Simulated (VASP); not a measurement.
# CdO in VASP: further runs

The runs below take CdO through single point, with PBE+D3(BJ).

Everything below comes from runs of VASP 6.6.1. Logs are shortened: lines on timing, memory, paths and dates and some standing lists are left out, and cuts for length are marked.

### 1 Starting point

The cell holds a slab with vacuum, 4 atoms: a = 3.680 Å, b = 3.680 Å, c = 20.300 Å, α = 90.00°, β = 90.00°, γ = 120.00°.

The cell was built by a generator and needn't be a form met in nature.

### 2 Single point, PBE+D3(BJ)

File INCAR:

```
SYSTEM = CdO
PREC = Accurate
ENCUT = 520
EDIFF = 1E-6
ISMEAR = -1
SIGMA = 0.05
LREAL = .FALSE.
LASPH = .TRUE.
NELM = 60
ALGO = Normal
ISIF = 2
LWAVE = .FALSE.
LCHARG = .FALSE.
LDIPOL = .TRUE.
IDIPOL = 3
DIPOL = 0.5 0.5 0.500
GGA = PE
IVDW = 12
NBANDS = 26
```

File KPOINTS:

```
regular mesh
0
G
  12 12 1
  0 0 0
```

File POSCAR:

```
CdO
1.0
    3.6800000000      0.0000000000      0.0000000000
   -1.8400000000      3.1869734859      0.0000000000
    0.0000000000      0.0000000000     20.3000000000
O Cd
2 2
Direct
    0.6666666667      0.3333333333      0.4187192118
    0.3333333333      0.6666666667      0.5812807882
    0.3333333333      0.6666666667      0.4187192118
    0.6666666667      0.3333333333      0.5812807882
```

Potentials or basis: VASP PAW PBE potentials, release 64 (O, Cd).

The run is started by

```bash
$ cat potpaw_PBE.64/O/POTCAR potpaw_PBE.64/Cd/POTCAR > POTCAR
$ mpirun -np 1 vasp_std > vasp.out
```

OUTCAR:

```text
SYSTEM = CdO
   PREC = Accurate
   ENCUT = 520
   EDIFF = 1E-6
   ISMEAR = -1
   LREAL = .FALSE.
   LASPH = .TRUE.
   NELM = 60
   ISIF = 2
   GGA = PE
   IVDW = 12
 IVDW          = 12

 ion  position               nearest neighbor table
   1  0.667  0.333  0.419-   3 2.12   3 2.12   3 2.12
   2  0.333  0.667  0.581-   4 2.12   4 2.12   4 2.12
   3  0.333  0.667  0.419-   1 2.12   1 2.12   1 2.12
   4  0.667  0.333  0.581-   2 2.12   2 2.12   2 2.12

  LATTYP: Found a hexagonal cell.
 ALAT       =     3.6800000000
 C/A-ratio  =     5.5163043478

  Lattice vectors:

 A1 = (   3.6800000000,   0.0000000000,   0.0000000000)
 A2 = (  -1.8400000000,   3.1869734859,   0.0000000000)
 A3 = (   0.0000000000,   0.0000000000,  20.3000000000)

Analysis of symmetry for initial positions (statically):
=====================================================================
 Subroutine PRICEL returns:
 Original cell was already a primitive cell.

 Routine SETGRP: Setting up the symmetry group for a
 hexagonal supercell.

 Subroutine GETGRP returns: Found 12 space group operations
 (whereof 12 operations were pure point group operations)
 out of a pool of 24 trial point group operations.

The static configuration has the point symmetry D_3d.

Analysis of symmetry for dynamics (positions and initial velocities):
=====================================================================
 Subroutine PRICEL returns:
 Original cell was already a primitive cell.

 Routine SETGRP: Setting up the symmetry group for a
 hexagonal supercell.

 Subroutine GETGRP returns: Found 12 space group operations
 (whereof 12 operations were pure point group operations)
 out of a pool of 24 trial point group operations.

The dynamic configuration has the point symmetry D_3d.

 Subroutine INISYM returns: Found 12 space group operations
 (whereof 12 operations are pure point group operations),
 and found     1 'primitive' translations

----------------------------------------------------------------------------------------

                                     Primitive cell

  volume of cell :     238.0797

  direct lattice vectors                    reciprocal lattice vectors
     3.680000000  0.000000000  0.000000000     0.271739130  0.156888660  0.000000000
    -1.840000000  3.186973486  0.000000000     0.000000000  0.313777320  0.000000000
[... 89 lines left out ...]
   ISIF   =      2    stress and relaxation
   ISYM   =      2    0-nonsym 1-usesym 2-fastsym
   POTIM  = 0.5000    time-step for ionic-motion
   TEBEG  =    0.0;   TEEND  =   0.0 temperature during run
   PSTRESS=    0.0 pullay stress
   NELECT =      36.0000    total number of electrons
   NUPDOWN=      -1.0000    fix difference up-down
   EMIN   =  10.00;   EMAX   =-10.00  energy-range for DOS
   EFERMI =   0.00;   METHOD = LEGACY
   ISMEAR =    -1;   SIGMA  =   0.05  broadening in eV -4-tet -1-fermi 0-gaus
   EFERMI_NEDOS =   21; number of points for ismear=-14 and -15
   IALGO  =     38    algorithm
   IMIX   =      4    mixing-type and parameters
     AMIX     =   0.40;   BMIX     =  1.00
     AMIX_MAG =   1.60;   BMIX_MAG =  1.00
  volume/ion in A,a.u.               =      59.52       401.66
  Fermi-wavevector in a.u.,A,eV,Ry     =   0.872171  1.648164 10.349707  0.760682
  Thomas-Fermi vector in A             =   1.991382
   LORBIT       =      0    0 simple, 1 ext, 2 COOP (PROOUT), +10 PAW based schemes
   GGA     = PE    functional components
   LHFCALC =     F    Hartree Fock is set to
   AEXX    =    0.0000 exact exchange contribution
   IVDW    =    12    specifies the selected vdW correction
   LEPSILON=     F    determine dielectric tensor
   LRPA    =     F    only Hartree local field effects (RPA)
 non-spin polarized calculation
  energy-cutoff  :      520.00
  volume of cell :      238.08
 maximum number of plane-waves:      6434
 NGX is ok and might be reduce to    28
   NGX = 13   NGY = 13   NGZ = 75

 dipolmoment           0.000000      0.000000      0.000000 electrons x Angstroem

 number of electron      36.0000004 magnetization

 dipolmoment           0.000000      0.000000     -0.000000 electrons x Angstroem

 Free energy of the ion-electron system (eV)
  ---------------------------------------------------
  ext. energy  EPLUGINS =         0.00000000
  ---------------------------------------------------
  free energy    TOTEN  =       -14.55590569 eV

  energy without entropy =      -14.55572532  energy(sigma->0) =      -14.55581551

 E-fermi :  -3.2921     XC(G=0):  -3.4660

 val. band max:       -3.5499822860   @ k =   0.0000   0.0000   0.0000
 cond. band min:      -3.1020725188   @ k =   0.0000   0.0000   0.0000
 fundamental gap:      0.4479097672
 Fermi energy:        -3.2921046574

 k-point     1 :       0.0000    0.0000    0.0000
  band No.  band energies     occupation
      1     -20.1720      2.00000
      2     -20.1175      2.00000
      3     -10.8816      2.00000
      4     -10.8816      2.00000
      5     -10.8799      2.00000
      6     -10.8799      2.00000
[... 540 lines left out ...]
     25       4.9535      0.00000
     26       5.3587      0.00000

------------------------ aborting loop because EDIFF is reached ----------------------------------------

 vacuum level on the upper side and lower side of the slab       (xc-potential included)        -0.085        -0.085

 Edisp (eV)   -0.54489

 E8    (eV) :    -0.2310

  FORCE on cell =-STRESS in cart. coord.  units (eV):
  Direction    XX          YY          ZZ          XY          YZ          ZX
  --------------------------------------------------------------------------------------
  -------------------------------------------------------------------------------------
  Total       0.39001     0.39001    -1.38576     0.00000     0.00000     0.00000
  in kB       2.62458     2.62458    -9.32556     0.00000     0.00000     0.00000
  external pressure =       -1.36 kB  Pullay stress =        0.00 kB

 VOLUME and BASIS-vectors are now :
 -----------------------------------------------------------------------------
  energy-cutoff  :      520.00
  volume of cell :      238.08
      direct lattice vectors                 reciprocal lattice vectors
     3.680000000  0.000000000  0.000000000     0.271739130  0.156888660  0.000000000
    -1.840000000  3.186973486  0.000000000     0.000000000  0.313777320  0.000000000
     0.000000000  0.000000000 20.300000000     0.000000000  0.000000000  0.049261084

 POSITION                                       TOTAL-FORCE (eV/Angst)
 -----------------------------------------------------------------------------------
      1.84000      1.06232      8.50000         0.000000      0.000000      0.116855
     -0.00000      2.12465     11.80000        -0.000000      0.000000     -0.116855
     -0.00000      2.12465      8.50000         0.000000     -0.000000      0.288292
      1.84000      1.06232     11.80000        -0.000000      0.000000     -0.288292
 -----------------------------------------------------------------------------------
    total drift:                                0.000000     -0.000000     -0.000000

  FREE ENERGIE OF THE ION-ELECTRON SYSTEM (eV)
  ---------------------------------------------------
  free  energy   TOTEN  =       -15.1007908533 eV

  energy  without entropy=      -15.1006104887  energy(sigma->0) =      -15.10070067

 vacuum level on the upper side and lower side of the slab         1.422         1.422
```

stdout:

```text
POSCAR found type information on POSCAR O Cd
 POSCAR found :  2 types and       4 ions
 scaLAPACK will be used
 LDA part: xc-table for (Slater+PW92), standard interpolation
 POSCAR, INCAR and KPOINTS ok, starting setup
 FFT: planning ... GRIDC
 FFT: planning ... GRID_SOFT
 FFT: planning ... GRID
 WAVECAR not read
 entering main loop
```

Wall time 2.1 min (1 thread of Intel Xeon Platinum 8375C at 2.90GHz (Ice Lake), shared host); peak memory 0.39 GiB.

Results:

```
Free energy                : -15.1008 eV
Largest force              : 0.288 eV/Å
Band gap on the k mesh     : 0.45 eV, direct
Dispersion energy per atom : -0.136 eV
```

Forces in eV/Å, atoms in the order of the input:
```
O    0.000  0.000  0.117
O    0.000  0.000 -0.117
Cd   0.000  0.000  0.288
Cd   0.000  0.000 -0.288
```

PBE gaps usually lie below the measured ones, often by a third to a half.

### 3 Single point, PBE+D3(BJ)

This run uses another cell than the first one, of 61.39 Å³/atom, 1.031 times its volume.

File INCAR:

```
SYSTEM = CdO
ALGO = Normal
DIPOL = 0.5 0.5 0.500
EDIFF = 1E-6
ENCUT = 520
GGA = PE
IDIPOL = 3
ISIF = 2
ISMEAR = -1
IVDW = 12
LASPH = .TRUE.
LCHARG = .FALSE.
LDIPOL = .TRUE.
LREAL = .FALSE.
LWAVE = .FALSE.
NBANDS = 26
NELM = 100
PREC = Accurate
SIGMA = 0.05
```

File KPOINTS:

```
k-points
0
G
  12 12 1
  0 0 0
```

File POSCAR:

```
CdO
1.0
    3.7374104871      0.0000000000      0.0000000000
   -1.8687052436      3.2366924262      0.0000000000
    0.0000000000      0.0000000000     20.3000000000
O Cd
2 2
Direct
    0.6666666667      0.3333333333      0.4383164349
    0.3333333333      0.6666666667      0.5616836013
    0.3333333333      0.6666666667      0.4391927237
    0.6666666667      0.3333333333      0.5608072401
```

Potentials or basis: VASP PAW PBE potentials, release 64 (O, Cd).

The run is started by

```bash
$ cat potpaw_PBE.64/O/POTCAR potpaw_PBE.64/Cd/POTCAR > POTCAR
$ mpirun -np 1 vasp_std > vasp.out
```

Run time: 2.3 min. Hardware: 1 thread of Intel Xeon Platinum 8375C at 2.90GHz (Ice Lake), shared host; peak memory 0.39 GiB.

The run converged. Its results:

```
Free energy                : -15.4511 eV
Largest force              : 0.039 eV/Å
Band gap on the k mesh     : 0.57 eV, direct
Dispersion energy per atom : -0.150 eV
```

Forces on the atoms (eV/Å):
```
O    0.000  0.000 -0.038
O    0.000  0.000  0.038
Cd   0.000  0.000 -0.039
Cd   0.000  0.000  0.039
```

Levels at points of the mesh, in eV from the valence-band top:
| k point | band 15 | band 16 | band 17 | band 18 | band 19 | band 20 | band 21 | band 22 |
| --- | --- | --- | --- | --- | --- | --- | --- | --- |
| (0.00, 0.00, 0.00) | -0.28 | -0.28 | 0.00 | 0.00 | 0.57 | 2.47 | 4.76 | 5.12 |
| (0.50, 0.00, 0.00) | -1.80 | -1.27 | -1.02 | -0.54 | 4.74 | 4.92 | 6.09 | 6.13 |

Expect the measured gap to be larger: semilocal functionals such as PBE lack the derivative discontinuity.
